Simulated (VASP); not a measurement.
Method: LDA (Ceperley-Alder, Perdew-Zunger), VASP's LDA PAW potentials (set 64) (plane waves; VASP).

A VASP calculation is set up with these files.

File POSCAR:
```
Se
1
    1.7479744587    -3.0275805173     0.0000000000
    1.7479744587     3.0275805173     0.0000000000
    0.0000000000     0.0000000000     5.0933310954
Se
3
Direct
  0.0000000000   0.2947978428   0.6666670000
  0.7052021572   0.7052021572   0.0000000000
  0.2947978428   0.0000000000   0.3333330000
```

### INCAR
```
ALGO=Normal
EDIFF=1E-6
EDIFFG=-0.02
ENCUT=500
IBRION=2
ISIF=3
ISMEAR=0
LASPH=.TRUE.
LCHARG=.FALSE.
LMAXMIX=4
LREAL=.FALSE.
LWAVE=.FALSE.
NELM=100
NSW=40
PREC=Accurate
PSTRESS=300
SIGMA=0.05
SYSTEM=Se
```

KPOINTS:
```
kpoints
0
Gamma
7 7 5
0 0 0
```

POTCAR, in this order: Se (LDA.64 set). Program: vasp_std.

Output

### OSZICAR
```
...
   8 F= -.18342731E+01 E0= -.18329674E+01  d E =-.579770E-01
       N       E                     dE             d eps       ncg     rms          rms(c)
DAV:   1    -0.106945802500E+02    0.29578E+00   -0.43815E+01   862   0.429E+01    0.407E+00
DAV:   2    -0.105447484764E+02    0.14983E+00   -0.18281E+00   952   0.951E+00    0.185E+00
DAV:   3    -0.104358034837E+02    0.10894E+00   -0.13579E-01   962   0.238E+00    0.692E-01
DAV:   4    -0.104257486704E+02    0.10055E-01   -0.25060E-02   977   0.104E+00    0.268E-01
DAV:   5    -0.104256651745E+02    0.83496E-04   -0.89910E-04   907   0.223E-01    0.445E-02
DAV:   6    -0.104256623753E+02    0.27992E-05   -0.19387E-05  1007   0.345E-02    0.197E-02
DAV:   7    -0.104256614967E+02    0.87857E-06   -0.27054E-06   626   0.119E-02
   9 F= -.17608721E+01 E0= -.17605525E+01  d E =0.154240E-01
       N       E                     dE             d eps       ncg     rms          rms(c)
DAV:   1    -0.110573049188E+02   -0.63164E+00   -0.22542E+01   847   0.302E+01    0.285E+00
DAV:   2    -0.109683965968E+02    0.88908E-01   -0.82238E-01   957   0.657E+00    0.142E+00
DAV:   3    -0.109024478660E+02    0.65949E-01   -0.86639E-02   917   0.184E+00    0.526E-01
DAV:   4    -0.108964110006E+02    0.60369E-02   -0.13756E-02   972   0.736E-01    0.203E-01
DAV:   5    -0.108963328571E+02    0.78143E-04   -0.34750E-04   927   0.139E-01    0.224E-02
DAV:   6    -0.108963329626E+02   -0.10545E-06   -0.40577E-06  1025   0.155E-02
  10 F= -.18625828E+01 E0= -.18622902E+01  d E =-.862866E-01
       N       E                     dE             d eps       ncg     rms          rms(c)
DAV:   1    -0.108595805729E+02    0.36752E-01   -0.25579E-01   832   0.325E+00    0.295E-01
DAV:   2    -0.108588600821E+02    0.72049E-03   -0.96794E-03   967   0.709E-01    0.138E-01
DAV:   3    -0.108582605376E+02    0.59954E-03   -0.77721E-04   912   0.175E-01    0.496E-02
DAV:   4    -0.108582115837E+02    0.48954E-04   -0.12191E-04   972   0.702E-02    0.190E-02
DAV:   5    -0.108582110281E+02    0.55558E-06   -0.37889E-06   907   0.143E-02
  11 F= -.18614008E+01 E0= -.18610366E+01  d E =-.851047E-01
       N       E                     dE             d eps       ncg     rms          rms(c)
DAV:   1    -0.108812505291E+02   -0.23039E-01   -0.83747E-02   832   0.186E+00    0.167E-01
DAV:   2    -0.108810206653E+02    0.22986E-03   -0.31546E-03   977   0.406E-01    0.798E-02
DAV:   3    -0.108808230866E+02    0.19758E-03   -0.25298E-04   917   0.100E-01    0.291E-02
DAV:   4    -0.108808060152E+02    0.17071E-04   -0.41637E-05   977   0.409E-02    0.110E-02
DAV:   5    -0.108808058332E+02    0.18201E-06   -0.12097E-06   561   0.825E-03
  12 F= -.18627778E+01 E0= -.18624526E+01  d E =-.864817E-01
       N       E                     dE             d eps       ncg     rms          rms(c)
DAV:   1    -0.112850895495E+02   -0.40428E+00   -0.37465E+00   842   0.125E+01    0.169E+00
DAV:   2    -0.112515059171E+02    0.33584E-01   -0.14064E-01   962   0.272E+00    0.938E-01
DAV:   3    -0.112319637551E+02    0.19542E-01   -0.41072E-02   877   0.125E+00    0.232E-01
DAV:   4    -0.112318714031E+02    0.92352E-04   -0.59828E-04   992   0.183E-01    0.131E-01
DAV:   5    -0.112318237046E+02    0.47698E-04   -0.42270E-05   892   0.483E-02    0.190E-02
DAV:   6    -0.112318236623E+02    0.42336E-07   -0.82543E-07   611   0.769E-03
  13 F= -.18108207E+01 E0= -.18097430E+01  d E =0.519571E-01
       N       E                     dE             d eps       ncg     rms          rms(c)
DAV:   1    -0.109863932972E+02    0.24543E+00   -0.26909E+00   837   0.110E+01    0.148E+00
DAV:   2    -0.109622744063E+02    0.24119E-01   -0.95022E-02   982   0.227E+00    0.803E-01
DAV:   3    -0.109490052761E+02    0.13269E-01   -0.26611E-02   882   0.101E+00    0.183E-01
DAV:   4    -0.109489168406E+02    0.88435E-04   -0.44474E-04  1005   0.155E-01    0.994E-02
DAV:   5    -0.109488895533E+02    0.27287E-04   -0.27093E-05   897   0.397E-02    0.131E-02
DAV:   6    -0.109488894100E+02    0.14329E-06   -0.85954E-07   551   0.708E-03
  14 F= -.18651568E+01 E0= -.18649220E+01  d E =-.237904E-02
       N       E                     dE             d eps       ncg     rms          rms(c)
DAV:   1    -0.109946674720E+02   -0.45778E-01   -0.31122E-01   837   0.358E+00    0.326E-01
DAV:   2    -0.109936870423E+02    0.98043E-03   -0.11469E-02   972   0.769E-01    0.156E-01
DAV:   3    -0.109929273214E+02    0.75972E-03   -0.95130E-04   912   0.194E-01    0.574E-02
DAV:   4    -0.109928598918E+02    0.67430E-04   -0.15832E-04   967   0.794E-02    0.219E-02
DAV:   5    -0.109928591781E+02    0.71375E-06   -0.45453E-06   887   0.157E-02
  15 F= -.18666122E+01 E0= -.18658796E+01  d E =-.145538E-02
       N       E                     dE             d eps       ncg     rms          rms(c)
DAV:   1    -0.109817182394E+02    0.11142E-01   -0.22995E-02   837   0.973E-01    0.892E-02
DAV:   2    -0.109816456078E+02    0.72632E-04   -0.84342E-04   952   0.209E-01    0.418E-02
DAV:   3    -0.109815900632E+02    0.55545E-04   -0.70170E-05   927   0.525E-02    0.151E-02
DAV:   4    -0.109815853844E+02    0.46788E-05   -0.11175E-05   952   0.211E-02    0.585E-03
DAV:   5    -0.109815853309E+02    0.53545E-07   -0.31547E-07   461   0.421E-03
  16 F= -.18668105E+01 E0= -.18662499E+01  d E =-.165365E-02
       N       E                     dE             d eps       ncg     rms          rms(c)
DAV:   1    -0.109276769274E+02    0.53908E-01   -0.13136E-01   857   0.239E+00    0.214E-01
DAV:   2    -0.109272449839E+02    0.43194E-03   -0.57586E-03  1022   0.551E-01    0.136E-01
DAV:   3    -0.109268726153E+02    0.37237E-03   -0.48465E-04   872   0.138E-01    0.552E-02
DAV:   4    -0.109268311595E+02    0.41456E-04   -0.79862E-05   977   0.558E-02    0.177E-02
DAV:   5    -0.109268302202E+02    0.93932E-06   -0.14551E-06   645   0.968E-03
  17 F= -.18669470E+01 E0= -.18662227E+01  d E =-.136495E-03
       N       E                     dE             d eps       ncg     rms          rms(c)
DAV:   1    -0.109520269006E+02   -0.25196E-01   -0.26692E-02   857   0.107E+00    0.962E-02
DAV:   2    -0.109519395993E+02    0.87301E-04   -0.11794E-03  1017   0.249E-01    0.622E-02
DAV:   3    -0.109518637600E+02    0.75839E-04   -0.96056E-05   872   0.613E-02    0.261E-02
DAV:   4    -0.109518545646E+02    0.91954E-05   -0.17511E-05   962   0.261E-02    0.811E-03
DAV:   5    -0.109518543688E+02    0.19579E-06   -0.30571E-07   466   0.447E-03
  18 F= -.18672147E+01 E0= -.18665541E+01  d E =-.404213E-03
       N       E                     dE             d eps       ncg     rms          rms(c)
DAV:   1    -0.109569407437E+02   -0.50862E-02   -0.45885E-02   872   0.140E+00    0.828E-02
DAV:   2    -0.109571167527E+02   -0.17601E-03   -0.20684E-03  1017   0.319E-01    0.285E-02
DAV:   3    -0.109571108745E+02    0.58783E-05   -0.10044E-05   917   0.271E-02    0.171E-02
DAV:   4    -0.109571079025E+02    0.29720E-05   -0.52125E-06   902   0.156E-02    0.229E-03
DAV:   5    -0.109571079026E+02   -0.10641E-09   -0.28143E-07   476   0.422E-03
  19 F= -.18677511E+01 E0= -.18670060E+01  d E =-.536424E-03
       N       E                     dE             d eps       ncg     rms          rms(c)
DAV:   1    -0.109628464014E+02   -0.57385E-02   -0.67418E-02   872   0.170E+00    0.101E-01
DAV:   2    -0.109631032358E+02   -0.25683E-03   -0.30462E-03  1017   0.387E-01    0.353E-02
DAV:   3    -0.109630944032E+02    0.88327E-05   -0.15029E-05   912   0.331E-02    0.211E-02
DAV:   4    -0.109630899757E+02    0.44275E-05   -0.76617E-06   922   0.188E-02    0.280E-03
DAV:   5    -0.109630899781E+02   -0.24218E-08   -0.39961E-07   461   0.503E-03
  20 F= -.18680169E+01 E0= -.18671328E+01  d E =-.802223E-03
```

OUTCAR:
```
------------------------ aborting loop because EDIFF is reached ----------------------------------------
  FORCE on cell =-STRESS in cart. coord.  units (eV):
  Direction    XX          YY          ZZ          XY          YZ          ZX
  --------------------------------------------------------------------------------------
  Total        9.1344777      9.1344714      9.0615024      0.0000000     -0.0000000      0.0000000
  in kB      301.2997582    301.2995494    298.8926739      0.0000000     -0.0000000      0.0000000
  external PRESSURE =       0.4973272 kB  Pullay stress =     300.0000000 kB
  volume of cell :       48.57
      direct lattice vectors                 reciprocal lattice vectors
     1.598508500 -2.768696980 -0.000000000     0.312791580 -0.180590366 -0.000000000
     1.598508500  2.768696980  0.000000000     0.312791580  0.180590366  0.000000000
     0.000000000 -0.000000000  5.487507754     0.000000000 -0.000000000  0.182232089
 POSITION                                       TOTAL-FORCE (eV/Angst)
 -----------------------------------------------------------------------------------
      0.52798      0.91449      3.65834         0.004165      0.007214      0.000000
      2.14106     -0.00000      5.48751        -0.008329      0.000000      0.000000
      0.52798     -0.91449      1.82917         0.004165     -0.007214     -0.000000
 -----------------------------------------------------------------------------------
    total drift:                               -0.000181     -0.000362      0.000014
  FREE ENERGIE OF THE ION-ELECTRON SYSTEM (eV)
  ---------------------------------------------------
  free  energy   TOTEN  =       -10.9630899781 eV

  energy  without entropy=      -10.9613218295  energy(sigma->0) =      -10.96220590
  enthalpy is  TOTEN    =        -1.8680169216 eV   P V=        9.0950730565

 reached required accuracy - stopping structural energy minimisation
```
(Selected blocks of OUTCAR.)

### CONTCAR
```
Se
   1.00000000000000
     1.5985085004144344   -2.7686969795952954   -0.0000000000000001
     1.5985085004144344    2.7686969795952954    0.0000000000000001
     0.0000000000000000   -0.0000000000000000    5.4875077539134152
  Se
     3
Direct
     0.0000000002900164    0.3302955730672341    0.6666669999999968
     0.6697044266427500    0.6697044266427500    1.0000000000000000
     0.3302955730672341    0.0000000002900164    0.3333330000000032
```

Energy and stress use the plane-wave basis of the starting cell.

The compound is Se in the trig structure. This run relaxes it under an external pressure of 30 GPa, where real selenium has already changed to other phases, so the compressed trigonal cell is hypothetical. Symmetry was kept, so distortions that lower it aren't found. The k-mesh is coarse (spacing up to 0.32 per Å, 2π included), so the numbers may not be converged in it.
